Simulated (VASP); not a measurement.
# BaSc (Pm-3m) in VASP: a series of runs

Runs on BaSc. Level: LDA. Tasks: relaxation of cell and atoms.

All numbers are computed with VASP 6.6.1; they aren't measurements. Logs are shortened: lines on timing, memory, paths and dates and some standing lists are left out, and cuts for length are marked.

## (1) The cell of the first run

It takes space group Pm-3m (No. 221, cubic). The conventional cell has a = 4.373 Å, b = 4.373 Å, c = 4.373 Å, α = 90.00°, β = 90.00°, γ = 90.00°. Within 5.0 Å of Ba (site symmetry m-3m) lie 8 Sc at 3.79 Å and 6 Ba at 4.37 Å. Sc (site symmetry m-3m) has 8 Ba at 3.79 Å and 6 Sc at 4.37 Å within 5.0 Å.

## (2) Relaxation of cell and atoms, LDA

INCAR reads:

```
PREC = Accurate
ENCUT = 600
EDIFF = 1E-6
ISMEAR = 0
SIGMA = 0.1
LREAL = False
LASPH = True
NELM = 60
ALGO = Fast
ISIF = 3
LWAVE = False
LCHARG = False
IBRION = 2
NSW = 100
EDIFFG = -0.005
```

KPOINTS reads:

```
regular mesh
0
Gamma
  8 8 8
```

POSCAR reads:

```
BaSc
1.0
    4.3725564600      0.0000000000      0.0000000000
    0.0000000000      4.3725564600      0.0000000000
    0.0000000000      0.0000000000      4.3725564600
Ba Sc
1 1
Direct
    0.0000000000      0.0000000000      0.0000000000
    0.5000000000      0.5000000000      0.5000000000
```

Potentials or basis: VASP PAW LDA potentials, release 64 (Ba_sv, Sc_sv).

Command:

```bash
cat potpaw_LDA.64/Ba_sv/POTCAR potpaw_LDA.64/Sc_sv/POTCAR > POTCAR
mpirun -np 1 vasp_std > vasp.out
```

OUTCAR:

```text
PREC = Accurate
   ENCUT = 600
   EDIFF = 1E-6
   ISMEAR = 0
   LREAL = False
   LASPH = True
   NELM = 60
   ISIF = 3
   IBRION = 2
   NSW = 100
   EDIFFG = -0.005

 ion  position               nearest neighbor table
   1  0.000  0.000  0.000-   2 3.79   2 3.79   2 3.79   2 3.79   2 3.79   2 3.79   2 3.79   2 3.79

   2  0.500  0.500  0.500-   1 3.79   1 3.79   1 3.79   1 3.79   1 3.79   1 3.79   1 3.79   1 3.79

  LATTYP: Found a simple cubic cell.
 ALAT       =     4.3725564600

  Lattice vectors:

 A1 = (   4.3725564600,   0.0000000000,   0.0000000000)
 A2 = (   0.0000000000,   4.3725564600,   0.0000000000)
 A3 = (   0.0000000000,   0.0000000000,   4.3725564600)

Analysis of symmetry for initial positions (statically):
=====================================================================
 Subroutine PRICEL returns:
 Original cell was already a primitive cell.

 Routine SETGRP: Setting up the symmetry group for a
 simple cubic supercell.

 Subroutine GETGRP returns: Found 48 space group operations
 (whereof 48 operations were pure point group operations)
 out of a pool of 48 trial point group operations.

The static configuration has the point symmetry O_h .

Analysis of symmetry for dynamics (positions and initial velocities):
=====================================================================
 Subroutine PRICEL returns:
 Original cell was already a primitive cell.

 Routine SETGRP: Setting up the symmetry group for a
 simple cubic supercell.

 Subroutine GETGRP returns: Found 48 space group operations
 (whereof 48 operations were pure point group operations)
 out of a pool of 48 trial point group operations.

The dynamic configuration has the point symmetry O_h .

 Subroutine INISYM returns: Found 48 space group operations
 (whereof 48 operations are pure point group operations),
 and found     1 'primitive' translations

----------------------------------------------------------------------------------------

                                     Primitive cell

  volume of cell :      83.6000

  direct lattice vectors                    reciprocal lattice vectors
     4.372556460  0.000000000  0.000000000     0.228699162  0.000000000  0.000000000
     0.000000000  4.372556460  0.000000000     0.000000000  0.228699162  0.000000000
     0.000000000  0.000000000  4.372556460     0.000000000  0.000000000  0.228699162

  length of vectors
     4.372556460  4.372556460  4.372556460     0.228699162  0.228699162  0.228699162

  position of ions in fractional coordinates (direct lattice)
     0.000000000  0.000000000  0.000000000
[... 98 lines left out ...]
     AMIX_MAG =   1.60;   BMIX_MAG =  1.00
  volume/ion in A,a.u.               =      41.80       282.08
  Fermi-wavevector in a.u.,A,eV,Ry     =   1.032950  1.951992 14.517213  1.066985
  Thomas-Fermi vector in A             =   2.167172
   LORBIT       =      0    0 simple, 1 ext, 2 COOP (PROOUT), +10 PAW based schemes
   GGA     = CA    functional components
   LHFCALC =     F    Hartree Fock is set to
   AEXX    =    0.0000 exact exchange contribution
   IVDW    =     0    specifies the selected vdW correction
   LEPSILON=     F    determine dielectric tensor
   LRPA    =     F    only Hartree local field effects (RPA)
 conjugate gradient relaxation of ions
 non-spin polarized calculation
 RMM-DIIS sequential band-by-band and
 Gauss-broadening in eV      SIGMA  =   0.10
  energy-cutoff  :      600.00
  volume of cell :       83.60
 maximum number of plane-waves:      2829
 NGX is ok and might be reduce to    36
   NGX = 17   NGY = 17   NGZ = 17

--------------------------------------- Ionic step        1  -------------------------------------------

 number of electron      20.9999997 magnetization

 Free energy of the ion-electron system (eV)
  ---------------------------------------------------
  ext. energy  EPLUGINS =         0.00000000
  ---------------------------------------------------
  free energy    TOTEN  =        -7.90532610 eV

  energy without entropy =       -7.87983945  energy(sigma->0) =       -7.89258278

------------------------ aborting loop because EDIFF is reached ----------------------------------------

  FORCE on cell =-STRESS in cart. coord.  units (eV):
  Direction    XX          YY          ZZ          XY          YZ          ZX
  --------------------------------------------------------------------------------------
  -------------------------------------------------------------------------------------
  Total       -1.7570165     -1.7570165     -1.7570165      0.0000000      0.0000000     -0.0000000
  in kB      -33.6728717    -33.6728717    -33.6728717      0.0000000      0.0000000     -0.0000000
  external PRESSURE =     -33.6728717 kB  Pullay stress =       0.0000000 kB
[... 167 lines left out ...]
--------------------------------------- Ionic step        6  -------------------------------------------

 number of electron      21.0000004 magnetization

 Free energy of the ion-electron system (eV)
  ---------------------------------------------------
  ext. energy  EPLUGINS =         0.00000000
  ---------------------------------------------------
  free energy    TOTEN  =        -8.09778625 eV

  energy without entropy =       -8.07590118  energy(sigma->0) =       -8.08684372

 E-fermi :   2.9837     XC(G=0):  -9.4305

 val. band max:        2.9757324444   @ k =   0.5000   0.1250   0.1250
 cond. band min:       2.9920207080   @ k =   0.2500   0.2500   0.1250
 fundamental gap:      0.0162882636
 Fermi energy:         2.9837143125

 k-point     1 :       0.0000    0.0000    0.0000
  band No.  band energies     occupation
      1     -46.5604      2.00000
      2     -25.5185      2.00000
      3     -25.5185      2.00000
      4     -25.5185      2.00000
      5     -24.5690      2.00000
      6      -9.6215      2.00000
      7      -9.6215      2.00000
      8      -9.6215      2.00000
      9      -0.6734      2.00000
     10       1.8679      2.00000
     11       1.8679      2.00000
     12       4.1995      0.00000
     13       4.1995      0.00000
     14       4.1995      0.00000
[... 377 lines left out ...]
      1     -46.5582      2.00000
      2     -25.5414      2.00000
      3     -25.5350      2.00000
      4     -25.5177      2.00000
      5     -24.4704      2.00000
      6     -10.1918      2.00000
      7     -10.0884      2.00000
      8      -9.6063      2.00000
      9       1.2459      2.00000
     10       2.4451      2.00000
     11       3.1818      0.00509
     12       3.2790      0.00003
     13       4.1554      0.00000
     14       4.4625      0.00000

 [... further k-points ...]
[... 5 lines left out ...]
  --------------------------------------------------------------------------------------
  -------------------------------------------------------------------------------------
  Total       -0.0019268     -0.0019268     -0.0019268     -0.0000000     -0.0000000      0.0000000
  in kB       -0.0457447     -0.0457447     -0.0457447     -0.0000000     -0.0000000      0.0000000
  external PRESSURE =      -0.0457447 kB  Pullay stress =       0.0000000 kB
[... 17 lines left out ...]
  FREE ENERGIE OF THE ION-ELECTRON SYSTEM (eV)
  ---------------------------------------------------
  free  energy   TOTEN  =        -8.0977862539 eV

  energy  without entropy=       -8.0759011827  energy(sigma->0) =       -8.08684372

 reached required accuracy - stopping structural energy minimisation
```

OSZICAR:

```text
N       E                     dE             d eps       ncg     rms          rms(c)
DAV:   1     0.267205216262E+03    0.26721E+03   -0.10285E+04   980   0.150E+03
DAV:   2     0.138932472764E+02   -0.25331E+03   -0.24940E+03  1228   0.434E+02
DAV:   3    -0.903105411919E+01   -0.22924E+02   -0.22342E+02  1534   0.135E+02
DAV:   4    -0.996743183621E+01   -0.93638E+00   -0.92683E+00  1544   0.222E+01
[... 118 lines left out ...]
RMM:   7    -0.809777894703E+01   -0.23904E-05   -0.87796E-05   980   0.707E-02    0.554E-03
RMM:   8    -0.809778263195E+01   -0.36849E-05   -0.54395E-05   959   0.446E-02    0.171E-03
RMM:   9    -0.809778444466E+01   -0.18127E-05   -0.18592E-05   866   0.290E-02    0.183E-03
RMM:  10    -0.809778571120E+01   -0.12665E-05   -0.13238E-05   764   0.194E-02    0.154E-03
RMM:  11    -0.809778625391E+01   -0.54272E-06   -0.61164E-06   750   0.188E-02
   6 F= -.80977863E+01 E0= -.80868437E+01  d E =-.192460E+00
```

Run time: 2.3 min. Hardware: 1 thread of Intel Xeon 6975P-C (Granite Rapids), shared host; peak memory 0.23 GiB.

Results:

```
Free energy                           : -8.0978 eV
Relaxed volume                        : 33.74 Å³/atom
Relaxed cell                          : a = 4.071 Å, b = 4.071 Å, c = 4.071 Å, α = 90.00°, β = 90.00°, γ = 90.00°
Space group after relaxing (to 0.1 Å) : Pm-3m (No. 221)
Energy gained by relaxing             : 96.2 meV/atom
Ionic steps                           : 6
Pressure after relaxing               : 0.0 GPa
Band gap on the k mesh                : zero (an odd number of electrons rules out a gap without spin polarisation)
```

The path:
```csv
step,energy change (eV),largest force (eV/Å),pressure (GPa),volume (Å³)
1,0.0000,0.0000,-3.37,83.60
2,-0.1617,0.0000,-1.59,73.41
3,-0.1921,0.0000,-0.10,68.10
4,-0.1924,0.0000,-0.10,67.78
5,-0.1924,0.0000,0.17,67.14
6,-0.1925,0.0000,0.00,67.49
```

Final structure:
```xyz
2
Lattice="4.0713 0.0000 0.0000 0.0000 4.0713 0.0000 0.0000 0.0000 4.0713" Properties=species:S:1:pos:R:3 pbc="T T T"
Ba    0.0000    0.0000    0.0000
Sc    2.0357    2.0357    2.0357
```

Caveat: the volume moved by over 15 % at a fixed basis, so the end points are rough; spin-orbit coupling is left out, which moves the levels of the heavy elements.

## (3) Relaxation of cell and atoms, LDA

This run uses another cell than the first one, of 33.12 Å³/atom.

INCAR reads:

```
  PREC = Accurate
  ENCUT = 600
  EDIFF = 1E-6
  ISMEAR = 0
  SIGMA = 0.1
  LREAL = F
  LASPH = T
  NELM = 60
  ALGO = Normal
  ISIF = 3
  LWAVE = F
  LCHARG = F
  IBRION = 2
  NSW = 100
  EDIFFG = -0.005
```

KPOINTS reads:

```
Automatic mesh
0
Gamma
  10 10 10
```

POSCAR reads:

```
BaSc
1.0
    4.0459425198      0.0000000000      0.0000000000
    0.0000000000      4.0459425198      0.0000000000
    0.0000000000      0.0000000000      4.0459425198
Ba Sc
1 1
Direct
    0.0000000000      0.0000000000      0.0000000000
    0.5000000000      0.5000000000      0.5000000000
```

Potentials or basis: VASP PAW LDA potentials, release 64 (Ba_sv, Sc_sv).

Command:

```bash
cat potpaw_LDA.64/Ba_sv/POTCAR potpaw_LDA.64/Sc_sv/POTCAR > POTCAR
mpirun -np 1 vasp_std > vasp.out
```

Wall time 34 s (1 thread of Intel Xeon 6975P-C (Granite Rapids), shared host); peak memory 0.21 GiB.

It converged, with:

| Item | Value |
| --- | --- |
| Free energy | -8.1045 eV |
| Relaxed volume | 33.94 Å³/atom |
| Relaxed cell | a = 4.079 Å, b = 4.079 Å, c = 4.079 Å, α = 90.00°, β = 90.00°, γ = 90.00° |
| Space group after relaxing (to 0.1 Å) | Pm-3m (No. 221) |
| Energy gained by relaxing | 1.4 meV/atom |
| Ionic steps | 3 |
| Pressure after relaxing | 0.0 GPa |
| Band gap on the k mesh | zero (an odd number of electrons rules out a gap without spin polarisation) |

Step by step:
```
step  energy change (eV)  largest force (eV/Å)  pressure (GPa)  volume (Å³)
   1              0.0000                0.0000            0.60        66.23
   2             -0.0027                0.0000            0.15        67.42
   3             -0.0029                0.0000           -0.02        67.87
```

Final structure:
```
CELL_PARAMETERS angstrom
4.07912 0.00000 0.00000
0.00000 4.07912 0.00000
0.00000 0.00000 4.07912
ATOMIC_POSITIONS crystal
Ba 0.00000 0.00000 0.00000
Sc 0.50000 0.50000 0.50000
```

Levels at points of the mesh, in eV from the Fermi level:
| k point | band 8 | band 9 | band 10 | band 11 | band 12 | band 13 | band 14 |
| --- | --- | --- | --- | --- | --- | --- | --- |
| (0.00, 0.00, 0.00) | -12.60 | -3.65 | -1.09 | -1.09 | 1.22 | 1.22 | 1.22 |
| (0.50, 0.00, 0.00) | -12.55 | -1.23 | -0.76 | 0.16 | 1.19 | 1.24 | 1.24 |
| (0.50, 0.50, 0.00) | -12.48 | -2.05 | -0.81 | 0.27 | 0.27 | 2.04 | 2.04 |
| (0.50, 0.50, 0.50) | -13.09 | -0.43 | -0.43 | -0.43 | 0.88 | 0.88 | 0.88 |

Caveat: spin-orbit coupling is left out, which moves the levels of the heavy elements.
